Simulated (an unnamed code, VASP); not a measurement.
## Cross-check of GePt between VASP and the unnamed code

Wanted: the spread between two codes on one cell, functional and k mesh. The cell is generated by rule, not measured, and may not be a known phase. The cell is taken from a series of runs on this material, whose earlier steps may have relaxed, scaled, displaced or heated it; both programs get it as it stands.

Program: the unnamed code. Level of theory: plane waves, with VASP 6.6.1 beside it; PBE. Results are calculated unless marked as measured.

The structure was built from a prototype and need not be the compound's stable phase.

### Step 1. The starting structure

Symmetry: P6_3mc, No. 186, hexagonal system. Conventional cell: a = 3.928 Å, b = 3.928 Å, c = 6.681 Å, α = 90.00°, β = 90.00°, γ = 120.00°. Pt has 4 Ge at 2.43 to 2.45 Å nearest. Ge has 4 Pt at 2.43 to 2.45 Å nearest. Farther neighbours are not listed.

### Step 2. VASP: zone-centre phonons, PBE

Second derivatives magnify differences that forces hide, and they need a tight electronic threshold.

Lines of VASP's logs that name or quote its potential files are left out.

The input, INCAR:

```
SYSTEM = GePt
PREC = Accurate
ENCUT = 500
EDIFF = 1E-08
NELM = 120
ISMEAR = 1
SIGMA = 0.2
LREAL = .FALSE.
ALGO = Normal
GGA = PE
NBANDS = 30
LASPH = .TRUE.
LORBIT = 11
LWAVE = .FALSE.
LCHARG = .FALSE.
ISIF = 2
IBRION = 8
GGA_COMPAT = .FALSE.
KPAR = 2
```

The input, POSCAR:

```
GePt
1.0
    3.9283139825      0.0000028143      0.0000000000
   -1.9641594285      3.4020182958      0.0000000000
    0.0000000000      0.0000000000      6.6808018020
Pt Ge
2 2
Direct
    0.3333333333      0.6666666667      0.0037945852
    0.6666666667      0.3333333333      0.5037945852
    0.3333333333      0.6666666667      0.3712054148
    0.6666666667      0.3333333333      0.8712054148
```

The input, KPOINTS:

```
Automatic mesh
0
Gamma
12 12 6
0 0 0
```

The projector-augmented-wave data sets are Pt and Ge_d (PBE family, release 64).

Started as:

```console
$ mpirun -np 2 vasp_std
```

Numbers of over 12 decimals in the logs are rounded to 6 here.

The program printed:

```text
[banner, memory and clock lines left out]
running    2 mpi-ranks, on    1 nodes
 distrk:  each k-point on    1 cores,    2 groups
 distr:  one band on    1 cores,    1 groups

 POSCAR found type information on POSCAR PtGe
 POSCAR found :  2 types and       4 ions
 LDA part: xc-table for (Slater+PW92), standard interpolation
 POSCAR, INCAR and KPOINTS ok, starting setup
 FFT: planning ... GRIDC
 FFT: planning ... GRID_SOFT
 FFT: planning ... GRID
 WAVECAR not read
 entering main loop
       N       E                     dE             d eps       ncg     rms          rms(c)
DAV:   1     0.459910998616E+03    0.45991E+03   -0.22940E+04  5614   0.355E+03
DAV:   2     0.474692191812E+02   -0.41244E+03   -0.39305E+03  4614   0.869E+02
DAV:   3    -0.192107092764E+02   -0.66680E+02   -0.64162E+02  5214   0.180E+02
DAV:   4    -0.225690897750E+02   -0.33584E+01   -0.33409E+01  5232   0.479E+01
DAV:   5    -0.226503597559E+02   -0.81270E-01   -0.81256E-01  5202   0.779E+00    0.100E+01
DAV:   6    -0.221188250047E+02    0.53153E+00   -0.30146E+00  5640   0.105E+01    0.420E+00
DAV:   7    -0.220336029068E+02    0.85222E-01   -0.33217E-01  5608   0.525E+00    0.260E+00
DAV:   8    -0.220096355394E+02    0.23967E-01   -0.46039E-02  5846   0.180E+00    0.297E-01
DAV:   9    -0.220087790629E+02    0.85648E-03   -0.51759E-03  6442   0.865E-01    0.144E-01
DAV:  10    -0.220088749883E+02   -0.95925E-04   -0.67577E-04  5878   0.331E-01    0.353E-02
DAV:  11    -0.220088836958E+02   -0.87075E-05   -0.54215E-05  5268   0.553E-02    0.900E-03
DAV:  12    -0.220088883198E+02   -0.46240E-05   -0.74328E-06  5380   0.306E-02    0.442E-03
DAV:  13    -0.220088883426E+02   -0.22869E-07   -0.74887E-07  5682   0.684E-03    0.101E-03
DAV:  14    -0.220088883275E+02    0.15179E-07   -0.17781E-07  5156   0.413E-03    0.414E-04
DAV:  15    -0.220088883305E+02   -0.30541E-08   -0.86473E-09  3432   0.151E-03
   1 F= -.22008888E+02 E0= -.22008729E+02  d E =-.477822E-03
 Linear response reoptimize wavefunctions to high precision
DAV:   1    -0.220088883358E+02   -0.52460E-08   -0.71981E-09  3990   0.621E-04
DAV:   2    -0.220088883358E+02   -0.67303E-10   -0.57943E-10  2580   0.234E-04
 Linear response DOF=           4
 Linear response progress:
  Degree of freedom:   1/  4
       N       E                     dE             d eps       ncg     rms          rms(c)
RMM:   1    -0.256279662088E+00   -0.25628E+00   -0.24541E-01 57563   0.235E+00
RMM:   2    -0.255315570628E+00    0.96409E-03   -0.52688E-03 43612   0.420E-01    0.158E-01
RMM:   3    -0.255364059346E+00   -0.48489E-04   -0.21210E-04 44718   0.101E-01    0.934E-02
RMM:   4    -0.255836937877E+00   -0.47288E-03   -0.35996E-04 49224   0.894E-02    0.146E-02
RMM:   5    -0.255763477083E+00    0.73461E-04   -0.15639E-05 48757   0.197E-02    0.726E-03
RMM:   6    -0.255733031590E+00    0.30445E-04   -0.17193E-06 48354   0.558E-03    0.206E-03
RMM:   7    -0.255694318405E+00    0.38713E-04   -0.39215E-06 49604   0.182E-03    0.483E-04
RMM:   8    -0.255688396629E+00    0.59218E-05   -0.96551E-07 50405   0.753E-04    0.128E-04
RMM:   9    -0.255687750665E+00    0.64596E-06   -0.10013E-06 52495   0.275E-04    0.825E-05
RMM:  10    -0.255687638397E+00    0.11227E-06   -0.13624E-07 50264   0.150E-04    0.129E-05
RMM:  11    -0.255687613130E+00    0.25268E-07   -0.76835E-08 50614   0.731E-05    0.774E-06
RMM:  12    -0.255687702370E+00   -0.89241E-07   -0.34271E-08 50779   0.592E-05    0.128E-06
RMM:  13    -0.255687716532E+00   -0.14162E-07   -0.24955E-08 49900   0.513E-05    0.522E-07
RMM:  14    -0.255687711753E+00    0.47793E-08   -0.44109E-08 36915   0.491E-05    0.276E-07
 first order change of Fermi-energy  -0.21355E-04
 force on displaced ion       1 direction 1 :  -9.310  -0.001   0.000
 Linear response progress:
  Degree of freedom:   2/  4
       N       E                     dE             d eps       ncg     rms          rms(c)
RMM:   1    -0.276309089506E+00   -0.27631E+00   -0.25479E-01 10723   0.301E+00
RMM:   2    -0.273196532951E+00    0.31126E-02   -0.10168E-02 10006   0.865E-01    0.154E-01
RMM:   3    -0.272350787137E+00    0.84575E-03    0.54729E-03 10123   0.333E-01    0.900E-02
RMM:   4    -0.273063339105E+00   -0.71255E-03    0.82748E-04 10293   0.157E-01    0.210E-02
RMM:   5    -0.273157844544E+00   -0.94505E-04    0.58251E-04 10359   0.608E-02    0.107E-02
RMM:   6    -0.273172895214E+00   -0.15051E-04    0.18172E-04 10540   0.306E-02    0.652E-03
RMM:   7    -0.273140632600E+00    0.32263E-04    0.35947E-05 11018   0.144E-02    0.178E-03
RMM:   8    -0.273127845302E+00    0.12787E-04    0.39786E-06 10776   0.531E-03    0.870E-04
RMM:   9    -0.273115904164E+00    0.11941E-04    0.70978E-06 10898   0.181E-03    0.316E-04
RMM:  10    -0.273111580384E+00    0.43238E-05    0.37942E-06 10968   0.931E-04    0.118E-04
RMM:  11    -0.273112112706E+00   -0.53232E-06    0.13648E-06 10914   0.376E-04    0.253E-05
RMM:  12    -0.273112324464E+00   -0.21176E-06    0.63599E-07 11349   0.163E-04    0.104E-05
RMM:  13    -0.273112346626E+00   -0.22162E-07    0.21854E-07 11231   0.856E-05    0.382E-06
RMM:  14    -0.273112395607E+00   -0.48980E-07    0.26580E-08 11271   0.564E-05    0.133E-06
RMM:  15    -0.273112392526E+00    0.30806E-08   -0.10195E-08 10889   0.466E-05    0.499E-07
 first order change of Fermi-energy   0.11418E+00
 force on displaced ion       1 direction 3 :   0.000  -0.000 -10.365
 Linear response progress:
  Degree of freedom:   3/  4
       N       E                     dE             d eps       ncg     rms          rms(c)
RMM:   1    -0.186697690603E+00   -0.18670E+00    0.78224E+00 30519   0.544E+01
RMM:   2    -0.193749930175E+00   -0.70522E-02   -0.14375E-02 49414   0.699E-01    0.113E-01
RMM:   3    -0.193731480211E+00    0.18450E-04   -0.51420E-04 48366   0.160E-01    0.648E-02
RMM:   4    -0.193692704853E+00    0.38775E-04   -0.78590E-05 50450   0.654E-02    0.115E-02
RMM:   5    -0.193675117031E+00    0.17588E-04   -0.52072E-06 49061   0.212E-02    0.138E-03
RMM:   6    -0.193677494752E+00   -0.23777E-05    0.20987E-06 51613   0.610E-03    0.696E-04
RMM:   7    -0.193680415887E+00   -0.29211E-05    0.15400E-06 51599   0.203E-03    0.139E-04
RMM:   8    -0.193680255587E+00    0.16030E-06    0.21451E-06 53831   0.867E-04    0.944E-05
RMM:   9    -0.193680339982E+00   -0.84395E-07    0.10489E-06 52897   0.402E-04    0.354E-05
RMM:  10    -0.193680389848E+00   -0.49865E-07    0.93504E-07 53932   0.223E-04    0.200E-05
RMM:  11    -0.193680518984E+00   -0.12914E-06    0.58036E-07 54898   0.136E-04    0.113E-05
RMM:  12    -0.193680656558E+00   -0.13757E-06    0.45639E-07 54556   0.919E-05    0.256E-06
RMM:  13    -0.193680684371E+00   -0.27812E-07    0.30759E-07 60853   0.685E-05    0.207E-06
RMM:  14    -0.193680714617E+00   -0.30247E-07    0.24741E-07 64243   0.553E-05    0.910E-07
RMM:  15    -0.193680741815E+00   -0.27198E-07    0.17392E-07 63461   0.475E-05    0.504E-07
RMM:  16    -0.193680737762E+00    0.40536E-08    0.13733E-07 52812   0.419E-05    0.615E-07
RMM:  17    -0.193680748508E+00   -0.10746E-07    0.92914E-08 51174   0.384E-05    0.350E-07
RMM:  18    -0.193680752129E+00   -0.36209E-08    0.76630E-08 51196   0.360E-05    0.396E-07
 first order change of Fermi-energy   0.94680E-05
 force on displaced ion       3 direction 1 :  -8.818   0.000   0.000
 Linear response progress:
  Degree of freedom:   4/  4
       N       E                     dE             d eps       ncg     rms          rms(c)
RMM:   1    -0.197125748180E+00   -0.19713E+00    0.78426E+00  6994   0.545E+01
RMM:   2    -0.204245106480E+00   -0.71194E-02   -0.15282E-02 11274   0.709E-01    0.142E-01
RMM:   3    -0.204187299999E+00    0.57806E-04   -0.83540E-04 11152   0.172E-01    0.870E-02
RMM:   4    -0.204124265878E+00    0.63034E-04   -0.33189E-04 11232   0.684E-02    0.364E-02
RMM:   5    -0.204079674442E+00    0.44591E-04   -0.10954E-04 11310   0.329E-02    0.123E-02
RMM:   6    -0.204067648212E+00    0.12026E-04   -0.56161E-05 10678   0.127E-02    0.245E-03
RMM:   7    -0.204065990896E+00    0.16573E-05   -0.32249E-05 11572   0.515E-03    0.773E-04
RMM:   8    -0.204066249930E+00   -0.25903E-06   -0.13742E-05 11262   0.186E-03    0.421E-04
RMM:   9    -0.204067429635E+00   -0.11797E-05   -0.74726E-06 11512   0.896E-04    0.117E-04
RMM:  10    -0.204067023038E+00    0.40660E-06   -0.50255E-06 11195   0.474E-04    0.654E-05
RMM:  11    -0.204066951469E+00    0.71569E-07   -0.27729E-06 12321   0.248E-04    0.176E-05
RMM:  12    -0.204066931837E+00    0.19632E-07   -0.20418E-06 11867   0.127E-04    0.103E-05
RMM:  13    -0.204066880182E+00    0.51655E-07   -0.89633E-07 12597   0.779E-05    0.489E-06
RMM:  14    -0.204066911913E+00   -0.31731E-07   -0.35960E-07 11949   0.535E-05    0.233E-06
RMM:  15    -0.204066899537E+00    0.12376E-07   -0.22431E-07 12685   0.393E-05    0.150E-06
RMM:  16    -0.204066900274E+00   -0.73625E-09   -0.12948E-07 13575   0.312E-05    0.810E-07
RMM:  17    -0.204066895228E+00    0.50462E-08   -0.61575E-08 11903   0.267E-05    0.550E-07
 first order change of Fermi-energy  -0.11421E+00
 force on displaced ion       3 direction 3 :  -0.000   0.000  -9.961
 Linear response finished
```

Hardware: 2 MPI ranks of AMD EPYC 9R45 (Zen 5), shared host.

OUTCAR, selected parts (step 2):

```text
ion  position               nearest neighbor table
   1  0.333  0.667  0.004-   4 2.43   4 2.43   4 2.43   3 2.45
   2  0.667  0.333  0.504-   3 2.43   3 2.43   3 2.43   4 2.45
   3  0.333  0.667  0.371-   2 2.43   2 2.43   2 2.43   1 2.45
   4  0.667  0.333  0.871-   1 2.43   1 2.43   1 2.43   2 2.45

  LATTYP: Found a hexagonal cell.
 ALAT       =     3.9283139825
 C/A-ratio  =     1.7006791799

 Subroutine GETGRP returns: Found 12 space group operations
 (whereof  6 operations were pure point group operations)

The static configuration has the point symmetry C_3v.
 The point group associated with its full space group is C_6v.

 Found     76 irreducible k-points:

   k-points           NKPTS =     76   k-points in BZ     NKDIM =     76   number of bands    NBANDS=     30

   dimension x,y,z NGX =    30 NGY =   30 NGZ =   50
   dimension x,y,z NGXF=    60 NGYF=   60 NGZF=  100

   ENCUT  =  500.0 eV  36.75 Ry    6.06 a.u.   7.16  7.16 12.18*2*pi/ulx,y,z

   NELECT =      48.0000    total number of electrons

 k-points in reciprocal lattice and weights: Automatic mesh
   0.00000000  0.00000000  0.00000000       0.001
   0.08333333  0.00000000  0.00000000       0.007
   0.16666667  0.00000000  0.00000000       0.007
   0.25000000  0.00000000  0.00000000       0.007
   0.33333333  0.00000000  0.00000000       0.007
   0.41666667  0.00000000  0.00000000       0.007
   0.50000000  0.00000000  0.00000000       0.003
   0.08333333  0.08333333  0.00000000       0.007
   0.16666667  0.08333333  0.00000000       0.014
[...]
0.33333333  0.25000000  0.50000000       0.014
   0.33333333  0.33333333  0.50000000       0.002

 average (electrostatic) potential at core
       1 -68.6958       2 -68.6958       3 -73.8653       4 -73.8653

  Total        0.0107043      0.0107043      0.0093347      0.0000000      0.0000000     -0.0000000
  in kB        0.1920875      0.1920875      0.1675099      0.0000000      0.0000000     -0.0000000
  external PRESSURE =       0.1838950 kB  Pullay stress =       0.0000000 kB

  energy-cutoff  :      500.00
  volume of cell :       89.28
      direct lattice vectors                 reciprocal lattice vectors
     3.928313983  0.000002814  0.000000000     0.254562031  0.146971700  0.000000000
    -1.964159428  3.402018296  0.000000000    -0.000000211  0.293943036  0.000000000
     0.000000000  0.000000000  6.680801802     0.000000000  0.000000000  0.149682632

 POSITION                                       TOTAL-FORCE (eV/Angst)
 -----------------------------------------------------------------------------------
     -0.00000      2.26801      0.02535        -0.000000     -0.000000      0.000336
      1.96416      1.13401      3.36575         0.000000      0.000000      0.000336
     -0.00000      2.26801      2.47995        -0.000000     -0.000000     -0.000336
      1.96416      1.13401      5.82035         0.000000      0.000000     -0.000336
 -----------------------------------------------------------------------------------
    total drift:                                0.000000      0.000000      0.003649

 Eigenvectors and eigenvalues of the dynamical matrix
 ----------------------------------------------------

   1 f  =    6.675748 THz    41.944961 2PiTHz  222.678981 cm-1    27.608663 meV
             X         Y         Z           dx          dy          dz
     -0.000002  2.268013  0.025351     0.000000    0.000000    0.369031
      1.964156  1.134008  3.365752     0.000000    0.000000    0.369031
     -0.000002  2.268013  2.479950    -0.000000   -0.000000   -0.603172
      1.964156  1.134008  5.820351    -0.000000   -0.000000   -0.603172

   2 f  =    6.514048 THz    40.928974 2PiTHz  217.285268 cm-1    26.939928 meV
             X         Y         Z           dx          dy          dz
     -0.000002  2.268013  0.025351     0.015331    0.367696   -0.000000
      1.964156  1.134008  3.365752     0.015331    0.367696   -0.000000
     -0.000002  2.268013  2.479950    -0.025153   -0.603268    0.000000
      1.964156  1.134008  5.820351    -0.025153   -0.603268    0.000000

   3 f  =    6.514048 THz    40.928974 2PiTHz  217.285268 cm-1    26.939928 meV
             X         Y         Z           dx          dy          dz
     -0.000002  2.268013  0.025351    -0.367696    0.015331    0.000000
      1.964156  1.134008  3.365752    -0.367696    0.015331    0.000000
     -0.000002  2.268013  2.479950     0.603268   -0.025153    0.000000
      1.964156  1.134008  5.820351     0.603268   -0.025153   -0.000000

   4 f  =    6.332952 THz    39.791112 2PiTHz  211.244548 cm-1    26.190974 meV
             X         Y         Z           dx          dy          dz
     -0.000002  2.268013  0.025351    -0.015929   -0.382025    0.000000
      1.964156  1.134008  3.365752     0.015929    0.382025    0.000000
     -0.000002  2.268013  2.479950    -0.024781   -0.594297   -0.000000
      1.964156  1.134008  5.820351     0.024781    0.594297   -0.000000

   5 f  =    6.332952 THz    39.791112 2PiTHz  211.244548 cm-1    26.190974 meV
             X         Y         Z           dx          dy          dz
     -0.000002  2.268013  0.025351    -0.382025    0.015929   -0.000000
      1.964156  1.134008  3.365752     0.382025   -0.015929    0.000000
     -0.000002  2.268013  2.479950    -0.594297    0.024781    0.000000
      1.964156  1.134008  5.820351     0.594297   -0.024781   -0.000000

   6 f  =    6.072733 THz    38.156105 2PiTHz  202.564558 cm-1    25.114793 meV
             X         Y         Z           dx          dy          dz
     -0.000002  2.268013  0.025351    -0.000000   -0.000000    0.210755
      1.964156  1.134008  3.365752    -0.000000   -0.000000   -0.210755
     -0.000002  2.268013  2.479950     0.000000    0.000000   -0.674968
      1.964156  1.134008  5.820351     0.000000    0.000000    0.674968

   7 f  =    3.403714 THz    21.386163 2PiTHz  113.535662 cm-1    14.076622 meV
             X         Y         Z           dx          dy          dz
     -0.000002  2.268013  0.025351    -0.000000    0.000000    0.674968
      1.964156  1.134008  3.365752     0.000000   -0.000000   -0.674968
     -0.000002  2.268013  2.479950     0.000000    0.000000    0.210755
      1.964156  1.134008  5.820351    -0.000000   -0.000000   -0.210755

   8 f  =    0.389960 THz     2.450193 2PiTHz   13.007675 cm-1     1.612745 meV
             X         Y         Z           dx          dy          dz
     -0.000002  2.268013  0.025351    -0.024812   -0.594296    0.000000
      1.964156  1.134008  3.365752     0.024812    0.594296    0.000000
     -0.000002  2.268013  2.479950     0.015950    0.382025    0.000000
      1.964156  1.134008  5.820351    -0.015950   -0.382025    0.000000

   9 f  =    0.389960 THz     2.450193 2PiTHz   13.007675 cm-1     1.612745 meV
             X         Y         Z           dx          dy          dz
     -0.000002  2.268013  0.025351     0.594296   -0.024812    0.000000
      1.964156  1.134008  3.365752    -0.594296    0.024812    0.000000
     -0.000002  2.268013  2.479950    -0.382025    0.015950    0.000000
      1.964156  1.134008  5.820351     0.382025   -0.015950    0.000000

  10 f/i=    0.002757 THz     0.017325 2PiTHz    0.091974 cm-1     0.011403 meV
             X         Y         Z           dx          dy          dz
     -0.000002  2.268013  0.025351    -0.480067    0.366197   -0.000000
      1.964156  1.134008  3.365752    -0.480067    0.366197   -0.000000
     -0.000002  2.268013  2.479950    -0.292604    0.223200   -0.000000
      1.964156  1.134008  5.820351    -0.292604    0.223200   -0.000000

  11 f/i=    0.002757 THz     0.017325 2PiTHz    0.091974 cm-1     0.011403 meV
             X         Y         Z           dx          dy          dz
     -0.000002  2.268013  0.025351     0.366197    0.480067   -0.000000
      1.964156  1.134008  3.365752     0.366197    0.480067   -0.000000
     -0.000002  2.268013  2.479950     0.223200    0.292604   -0.000000
      1.964156  1.134008  5.820351     0.223200    0.292604   -0.000000

  12 f/i=    0.008409 THz     0.052837 2PiTHz    0.280503 cm-1     0.034778 meV
             X         Y         Z           dx          dy          dz
     -0.000002  2.268013  0.025351     0.000000   -0.000000   -0.603172
      1.964156  1.134008  3.365752     0.000000   -0.000000   -0.603172
     -0.000002  2.268013  2.479950     0.000000   -0.000000   -0.369031
      1.964156  1.134008  5.820351     0.000000   -0.000000   -0.369031

 ELASTIC MODULI CONTR FROM IONIC RELAXATION (kBar)
 Direction    XX          YY          ZZ          XY          YZ          ZX
 --------------------------------------------------------------------------------
 XX        -564.4005    141.0971    327.1247     -0.0000     -0.0000      0.0000
 YY         141.0971   -564.4005    327.1247     -0.0000      0.0000     -0.0000
 ZZ         327.1247    327.1247   -505.5975      0.0000     -0.0000     -0.0000
 XY          -0.0000     -0.0000      0.0000   -352.7488      0.0000     -0.0000
 YZ          -0.0000      0.0000     -0.0000      0.0000   -224.1373     -0.0000
 ZX           0.0000     -0.0000     -0.0000      0.0000     -0.0000   -241.7915
 --------------------------------------------------------------------------------
```

[end of part 1 of 2]

[Lines on the potential files, build, host, timing and source positions are cut from VASP's logs without a mark.]

[Logs are printed without paths, hosts, clocks, repeated set-up lines and the standing remarks that a program may print on its own settings, such as how far it seeks lower states.]

[Hosts, paths, dates, database ids (printed as entryN), source tags and the programs' standing remarks are cut or masked in the printed files.]

[VASP runs that did not converge can be left out without a line of their own.]
